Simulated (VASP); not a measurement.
Input:

```
CELL_PARAMETERS angstrom
      4.04885     0.00000     0.00000
     -2.02442     3.50640     0.00000
      0.00000     0.00000     6.67317
ATOMIC_POSITIONS crystal
  Ga 0.33333 0.66667 0.99993
  Ga 0.66667 0.33333 0.49993
  As 0.33333 0.66667 0.37407
  As 0.66667 0.33333 0.87407
```

Computed with PBE GGA, VASP's PBE PAW potentials (set 64) (plane waves; VASP). Run with 400 eV cut-off, Gaussian smearing of 0.050 eV, potentials Ga_d As.

Question: Give the energies of bands 13 to 21 at the high-symmetry points, in eV from the valence-band maximum.

Answer: 
```
band      Γ      M      K      A      L      H
----  -----  -----  -----  -----  -----  -----
13    -6.49  -6.68  -6.15  -4.18  -6.54  -6.55
14    -1.18  -5.71  -6.15  -4.18  -6.54  -6.55
15    -1.18  -3.91  -4.29  -0.67  -2.10  -3.64
16    -0.17  -2.58  -2.90  -0.67  -2.10  -3.64
17     0.00  -2.27  -2.90  -0.67  -1.98  -1.66
18     0.00  -1.16  -2.67  -0.67  -1.98  -1.66
19     0.18   1.35   2.33   1.30   1.25   1.99
20     0.61   2.17   4.49   1.30   1.25   1.99
21     3.48   3.79   4.49   4.27   2.95   4.74
```

The gap is direct, 0.18 eV, from the valence maximum at Γ to the conduction minimum at Γ.

The structure comes from a computed database's GaAs entry (P6_3mc); how it stands against other phases isn't given here. It was relaxed first.
